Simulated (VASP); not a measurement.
Output of a VASP run:

File OSZICAR:
```
       N       E                     dE             d eps       ncg     rms          rms(c)
DAV:   1     0.100837820728E+03    0.10084E+03   -0.60268E+03   646   0.120E+03
DAV:   2    -0.530683036673E+01   -0.10614E+03   -0.10016E+03   986   0.333E+02
DAV:   3    -0.150047992014E+02   -0.96980E+01   -0.95794E+01  1024   0.105E+02
DAV:   4    -0.151500526803E+02   -0.14525E+00   -0.14504E+00  1043   0.111E+01
DAV:   5    -0.151507434733E+02   -0.69079E-03   -0.69066E-03   922   0.653E-01    0.165E+01
DAV:   6    -0.133038689823E+02    0.18469E+01   -0.13058E+01  1011   0.299E+01    0.167E+01
DAV:   7    -0.132107136711E+02    0.93155E-01   -0.54325E-01   977   0.704E+00    0.996E+00
DAV:   8    -0.132213034789E+02   -0.10590E-01   -0.79205E-02   984   0.379E+00    0.529E-01
DAV:   9    -0.132211534802E+02    0.15000E-03   -0.25807E-03   816   0.492E-01    0.129E-01
DAV:  10    -0.132215596043E+02   -0.40612E-03   -0.67836E-04   929   0.303E-01    0.915E-02
DAV:  11    -0.132215627695E+02   -0.31652E-05   -0.40292E-05   998   0.780E-02    0.352E-02
DAV:  12    -0.132215673475E+02   -0.45780E-05   -0.68037E-06   728   0.239E-02    0.150E-03
DAV:  13    -0.132215674833E+02   -0.13576E-06   -0.12020E-07   529   0.403E-03
   1 F= -.13221567E+02 E0= -.13221567E+02  d E =-.679162E-12
```

### OUTCAR
```
------------------------ aborting loop because EDIFF is reached ----------------------------------------
  FORCE on cell =-STRESS in cart. coord.  units (eV):
  Direction    XX          YY          ZZ          XY          YZ          ZX
  --------------------------------------------------------------------------------------
  Total        0.0025121      0.0025121      0.0025121      0.0000000     -0.0000000     -0.0000000
  in kB        0.1305259      0.1305259      0.1305259      0.0000000     -0.0000000     -0.0000000
  external PRESSURE =       0.1305259 kB  Pullay stress =       0.0000000 kB
  volume of cell :       30.84
      direct lattice vectors                 reciprocal lattice vectors
     0.000000000  2.488884237  2.488884237    -0.200893233  0.200893233  0.200893233
     2.488884237  0.000000000  2.488884237     0.200893233 -0.200893233  0.200893233
     2.488884237  2.488884237  0.000000000     0.200893233  0.200893233 -0.200893233
  FREE ENERGIE OF THE ION-ELECTRON SYSTEM (eV)
  ---------------------------------------------------
  free  energy   TOTEN  =       -13.2215674833 eV

  energy  without entropy=      -13.2215674833  energy(sigma->0) =      -13.22156748
```
(Selected blocks of OUTCAR.)

File POSCAR:
```
EuO
1
    0.0000000000     2.4888842370     2.4888842370
    2.4888842370     0.0000000000     2.4888842370
    2.4888842370     2.4888842370     0.0000000000
Eu O
1 1
Direct
  0.0000000000   0.0000000000   0.0000000000
  0.5000000000   0.5000000000   0.5000000000
```

### Question
Write an INCAR and KPOINTS that could have produced this output.

### Answer
Several could match; the one computed here: the input of the run itself, PBE GGA, plane waves, VASP's PBE PAW potentials (set 64).

### KPOINTS
```
Automatic mesh
0
Gamma
8 8 8
0 0 0
```

**INCAR**
```
! general
SYSTEM  = EuO
PREC    = Accurate
ENCUT   = 520
LREAL   = .FALSE.
LASPH   = .TRUE.

! electronic loop
EDIFF   = 1E-6
NELM    = 100
ALGO    = Normal   ! blocked Davidson
LMAXMIX = 6   ! l cut-off of mixed one-centre charges

! smearing
ISMEAR  = 0
SIGMA   = 0.05   ! width (eV)

! functional
GGA     = PE

! output
LWAVE   = .FALSE.
LCHARG  = .TRUE.
```

POTCAR, in this order: Eu_2 O (PBE.64 set). Program: vasp_std.

The 4f electrons are frozen in the core of the lanthanide potential, so 4f levels, which can set the real gap, and their magnetism are missing.

The compound is EuO in the rock salt structure. It was relaxed first, which changed the volume by -9 %.
